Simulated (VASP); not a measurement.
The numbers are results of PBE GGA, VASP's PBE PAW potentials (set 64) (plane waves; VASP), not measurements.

VASP ran on this input.

POSCAR:
```
Sn
4.6801840
  0.0000000000   0.7071068146   0.7071068146
  0.7071068146   0.0000000000   0.7071068146
  0.7071068146   0.7071068146   0.0000000000
Sn
2
Cart
  0.0000000000   0.0000000000   0.0000000000
  0.3535534073   0.3535534073   0.3535534073
```

KPOINTS:
```
Regular mesh
0
gamma
  6 6 6
0 0 0
```

**INCAR**
```
! general
SYSTEM =Sn
PREC   =Normal
ENCUT  =400
LREAL  =F
LASPH  =T

! electronic loop
EDIFF  =1E-6
NELM   =100
ALGO   =Normal
LMAXMIX=4

! smearing
ISMEAR =0
SIGMA  =0.05

! functional
GGA    =PE

! ions
ISIF   =2

! output
LWAVE  =F
LCHARG =F
```

POTCAR, in this order: Sn_d (PBE.64 set). Program: vasp_std.

What VASP printed:

File OUTCAR:
```
 ion  position               nearest neighbor table
   1  0.000  0.000  0.000-   2 2.87   2 2.87   2 2.87   2 2.87
   2  0.250  0.250  0.250-   1 2.87   1 2.87   1 2.87   1 2.87
  LATTYP: Found a face centered cubic cell.
 ALAT       =     6.6187800000
 Subroutine PRICEL returns:
 Original cell was already a primitive cell.
 Subroutine GETGRP returns: Found 48 space group operations
The static configuration has the point symmetry T_d .
 The point group associated with its full space group is O_h .
The dynamic configuration has the point symmetry T_d .
 Subroutine INISYM returns: Found 48 space group operations
 Subroutine IBZKPT returns following result:
 Found     16 irreducible k-points:

 Following reciprocal coordinates:
            Coordinates               Weight
  0.000000  0.000000  0.000000      1.000000
  0.166667  0.000000  0.000000      8.000000
  0.333333  0.000000  0.000000      8.000000
  0.500000  0.000000  0.000000      4.000000
  0.166667  0.166667  0.000000      6.000000
  0.333333  0.166667  0.000000     24.000000
  0.500000  0.166667  0.000000     24.000000
 -0.333333  0.166667  0.000000     24.000000
 -0.166667  0.166667  0.000000     12.000000
  0.333333  0.333333  0.000000      6.000000
  0.500000  0.333333  0.000000     24.000000
 -0.333333  0.333333  0.000000     12.000000
  0.500000  0.500000  0.000000      3.000000
  0.500000  0.333333  0.166667     24.000000
 -0.333333  0.333333  0.166667     24.000000
 -0.333333  0.500000  0.166667     12.000000
   k-points           NKPTS =     16   k-points in BZ     NKDIM =     16   number of bands    NBANDS=     18
   number of dos      NEDOS =    301   number of ions     NIONS =      2
   total plane-waves  NPLWV =  13824
   dimension x,y,z NGX =    24 NGY =   24 NGZ =   24
   dimension x,y,z NGXF=    48 NGYF=   48 NGZF=   48
   ions per type =               2
   PREC   = normal    normal or accurate (medium, high low for compatibility)
   ISTART =      0    job   : 0-new  1-cont  2-samecut
   ICHARG =      2    charge: 1-file 2-atom 10-const
   ISPIN  =      1    spin polarized calculation?
   LNONCOLLINEAR =      F non collinear calculations
   LSORBIT =      F    spin-orbit coupling
   INIWAV =      1    electr: 0-lowe 1-rand  2-diag
   ENCUT  =  400.0 eV  29.40 Ry    5.42 a.u.   7.63  7.63  7.63*2*pi/ulx,y,z
   NELM   =    100;   NELMIN=  2; NELMDL= -5     # of ELM steps
   EDIFF  = 0.1E-05   stopping-criterion for ELM
   LREAL  =      F    real-space projection
   NLSPLINE    = F    spline interpolate recip. space projectors
   LMAXMIX     =    4 max onsite mixed and CHGCAR
   VOSKOWN=      0    Vosko Wilk Nusair interpolation
   EDIFFG = 0.1E-04   stopping-criterion for IOM
   NSW    =      0    number of steps for IOM
   NBLOCK =      1;   KBLOCK =      1    inner block; outer block
   IBRION =     -1    ionic relax: 0-MD 1-quasi-New 2-CG
   NFREE  =      0    steps in history (QN), initial steepest desc. (CG)
   ISIF   =      2    stress and relaxation
   ISYM   =      2    0-nonsym 1-usesym 2-fastsym
   TEIN   =    0.0    initial temperature
   TEBEG  =    0.0;   TEEND  =   0.0 temperature during run
   SMASS  =  -3.00    Nose mass-parameter (am)
   PSTRESS=    0.0 pullay stress
   NELECT =      28.0000    total number of electrons
   EFERMI =   0.00;   METHOD = LEGACY
   ISMEAR =     0;   SIGMA  =   0.05  broadening in eV -4-tet -1-fermi 0-gaus
   IALGO  =     38    algorithm
   LDIAG  =      T    sub-space diagonalisation (order eigenvalues)
   IMIX   =      4    mixing-type and parameters
     AMIX     =   0.40;   BMIX     =  1.00
     AMIX_MAG =   1.60;   BMIX_MAG =  1.00
     AMIN     =   0.10
   GGA     = PE    functional components
   VOSKOWN =     0    Vosko Wilk Nusair interpolation
...
```

### OSZICAR
```
       N       E                     dE             d eps       ncg     rms          rms(c)
DAV:   1     0.197190887727E+03    0.19719E+03   -0.13123E+04   576   0.185E+03
DAV:   2     0.115556119610E+02   -0.18564E+03   -0.18360E+03   576   0.409E+02
DAV:   3    -0.708709177530E+01   -0.18643E+02   -0.18388E+02   636   0.140E+02
DAV:   4    -0.768247430846E+01   -0.59538E+00   -0.59506E+00   646   0.278E+01
DAV:   5    -0.770599530896E+01   -0.23521E-01   -0.23521E-01   788   0.507E+00    0.299E+00
DAV:   6    -0.767199767672E+01    0.33998E-01   -0.27698E-02   686   0.235E+00    0.176E+00
DAV:   7    -0.765563294524E+01    0.16365E-01   -0.46606E-02   620   0.247E+00    0.168E-01
DAV:   8    -0.765745290122E+01   -0.18200E-02   -0.53078E-03   616   0.935E-01    0.592E-02
DAV:   9    -0.765791462326E+01   -0.46172E-03   -0.68231E-04   680   0.164E-01    0.155E-02
DAV:  10    -0.765792767062E+01   -0.13047E-04   -0.34888E-05   660   0.575E-02    0.602E-03
DAV:  11    -0.765793268470E+01   -0.50141E-05   -0.90665E-06   462   0.188E-02    0.167E-03
DAV:  12    -0.765793279959E+01   -0.11489E-06   -0.28198E-07   396   0.640E-03
   1 F= -.76579328E+01 E0= -.76576716E+01  d E =-.522413E-03
```

OUTCAR:
```
------------------------ aborting loop because EDIFF is reached ----------------------------------------
  FORCE on cell =-STRESS in cart. coord.  units (eV):
  Direction    XX          YY          ZZ          XY          YZ          ZX
  --------------------------------------------------------------------------------------
  Total        0.2692826      0.2692826      0.2692826     -0.0000000      0.0000000     -0.0000000
  in kB        5.9517554      5.9517554      5.9517554     -0.0000000      0.0000000     -0.0000000
  external PRESSURE =       5.9517554 kB  Pullay stress =       0.0000000 kB
  volume of cell :       72.49
      direct lattice vectors                 reciprocal lattice vectors
     0.000000000  3.309390000  3.309390000    -0.151085245  0.151085245  0.151085245
     3.309390000  0.000000000  3.309390000     0.151085245 -0.151085245  0.151085245
     3.309390000  3.309390000  0.000000000     0.151085245  0.151085245 -0.151085245
 POSITION                                       TOTAL-FORCE (eV/Angst)
 -----------------------------------------------------------------------------------
      0.00000      0.00000      0.00000        -0.000000     -0.000000     -0.000000
      1.65470      1.65470      1.65470         0.000000      0.000000      0.000000
 -----------------------------------------------------------------------------------
    total drift:                               -0.000000      0.000000      0.000000
  FREE ENERGIE OF THE ION-ELECTRON SYSTEM (eV)
  ---------------------------------------------------
  free  energy   TOTEN  =        -7.6579327996 eV

  energy  without entropy=       -7.6574103865  energy(sigma->0) =       -7.65767159
```
(Selected blocks of OUTCAR.)

The compound is Sn in the diamond structure, grey tin, stable below 13 °C. The cell was not relaxed at this level. The run is one of a series of settings (PREC = Normal against the base run), some of them coarse on purpose.
